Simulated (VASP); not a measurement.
```xyz
4
Lattice="3.8949 0.0000 0.0000 0.0000 3.8189 0.0000 0.0000 0.0000 4.7291" Properties=species:S:1:pos:R:3 pbc="T T T"
Sn     1.9475     0.0000     3.6036
Sn     0.0000     1.9094     1.1255
O      1.9475     1.9094     0.0000
O      0.0296     0.0000     0.0000
```

The base run (VASP): PBE GGA, plane waves, VASP's PBE PAW potentials (set 64). Settings: 520 eV cut-off, 5×5×4 Γ-centred mesh, Gaussian smearing of 0.050 eV, potentials Sn_d O.

One setting is varied; ΔE counts from the most expensive setting. The base run took about 70 core-seconds. Costs are core time on shared hosts, one run each; read them as rough ratios.

The pressure holds a Pulay error that falls with the cut-off, as the column shows.

| setting | cost over the base run | electronic steps | ΔE (meV/atom) | pressure (GPa) |
|---|---|---|---|---|
| ENCUT = 250 | within a factor of 2 | 14 | -172.0 | -42.57 |
| ENCUT = 425 | within a factor of 2 | 15 | -1.8 | 2.12 |
| ENCUT = 375 | within a factor of 2 | 15 | -10.5 | -1.68 |
| ENCUT = 475 | within a factor of 2 | 15 | 2.3 | 3.28 |
| ENCUT = 550 | within a factor of 2 | 15 | 2.9 | 3.46 |
| base run | reference | 15 | 3.0 | 3.48 |
| ENCUT = 675 | within a factor of 2 | 15 | 0.6 | 3.38 |
| ENCUT = 750 | within a factor of 2 | 15 | 0.0 | 3.44 |

Left out are runs that failed, have no time on record or changed the cell.

The compound is SnO in the litharge structure. The cell was not relaxed at this level, it is distorted from the ideal structure.
